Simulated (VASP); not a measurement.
# AlHSBrCl: constrained RPA: how the levels kept from screening move one pair's Coulomb integrals

AlHSBrCl, molecule in box, 5 atoms in the cell. PBE, constrained RPA for the effective Coulomb interaction; PAW potentials S_GW, Al_GW, Cl_GW, Br_GW, H_GW (PBE set).

Room added around the molecule (Å): 8; Target states: HOMO and LUMO; Empty bands asked for: 386; Cutoff of the response function (eV): 80.

## Input

INCAR.step1:
```
  ENCUT = 420
  PREC = Accurate
  ISMEAR = -1
  SIGMA = 0.02
  LASPH = T
  EDIFF = 1E-7
  GGA = PE
  ALGO = Normal
  NELM = 150
  LWAVE = T
  LCHARG = F
```

INCAR.step2, as INCAR.step1 but for:
```
- NELM = 150
+ NELM = 40
+ NELMIN = 12
+ NBANDS = 398
+ LOPTICS = T
```

INCAR.step3:
```
  ENCUT = 420
  PREC = Accurate
  ISMEAR = -1
  SIGMA = 0.02
  LASPH = T
  GGA = PE
  ALGO = CRPA
  NBANDS = 400
  ENCUTGW = 80
  PRECFOCK = Fast
  LOCALIZED_BASIS = BLOCH
  LWAVE = F
  LCHARG = F
  NTARGET_STATES = 12 13
```

INCAR.step4, as INCAR.step3 but for:
```
+ NCRPA_BANDS = 12 13
```

INCAR.step5 to INCAR.step6 change the same tag again: NCRPA_BANDS = 11 12 13 14, 10 11 12 13 14 15.

KPOINTS:
```
k-points
0
Gamma
  1 1 1
```

POSCAR:
```
AlHSBrCl
1.0
   10.5000000000      0.0000000000      0.0000000000
    0.0000000000     11.3300000000      0.0000000000
    0.0000000000      0.0000000000     10.7800000000
S Al Cl Br H
1 1 1 1 1
Direct
    0.4849190500      0.6366725500      0.5382421100
    0.4968333400      0.4477846400      0.5147170700
    0.6192714300      0.3530803200      0.6287616000
    0.3807285700      0.3540070600      0.3712384000
    0.3984428600      0.6469196800      0.4467857200
```

Commands (each step's output is kept before the next begins):
```
cat potpaw_PBE.64/S_GW/POTCAR potpaw_PBE.64/Al_GW/POTCAR potpaw_PBE.64/Cl_GW/POTCAR potpaw_PBE.64/Br_GW/POTCAR potpaw_PBE.64/H_GW/POTCAR > POTCAR
cp INCAR.step1 INCAR
mpirun -np 4 vasp_std > vasp.out
cp INCAR.step2 INCAR
mpirun -np 4 vasp_std > vasp.out
cp INCAR.step3 INCAR
mpirun -np 4 vasp_std > vasp.out
rm WFULL*.tmp
cp INCAR.step4 INCAR
mpirun -np 4 vasp_std > vasp.out
rm WFULL*.tmp
cp INCAR.step5 INCAR
mpirun -np 4 vasp_std > vasp.out
rm WFULL*.tmp
cp INCAR.step6 INCAR
mpirun -np 4 vasp_std > vasp.out
```

## Result

- Smallest screened Coulomb mean in the table (eV): 5.67
- Largest (eV): 5.76

The same integrals with different levels kept from screening:

| Transitions left out of the screening | Number of target states | Screened Coulomb mean (eV) | Screened exchange between states (eV) | Bare exchange between states (eV) |
|---|---|---|---|---|
| nothing | 2 | 5.67 | 0.10 | 0.14 |
| HOMO and LUMO (bands 12 to 13) | 2 | 5.67 | 0.11 | 0.14 |
| HOMO-1 to LUMO+1 (bands 11 to 14) | 2 | 5.75 | 0.11 | 0.14 |
| HOMO-2 to LUMO+2 (bands 10 to 15) | 2 | 5.76 | 0.11 | 0.14 |

Target levels:

| Band | Energy (eV) | Occupation |
|---|---|---|
| 12 | -6.40 | 1.00 |
| 13 | -1.56 | 0.00 |

VASP 6.6.1 took 173 s on 4 cores (Intel Xeon 6975P-C (Granite Rapids)), a shared host.
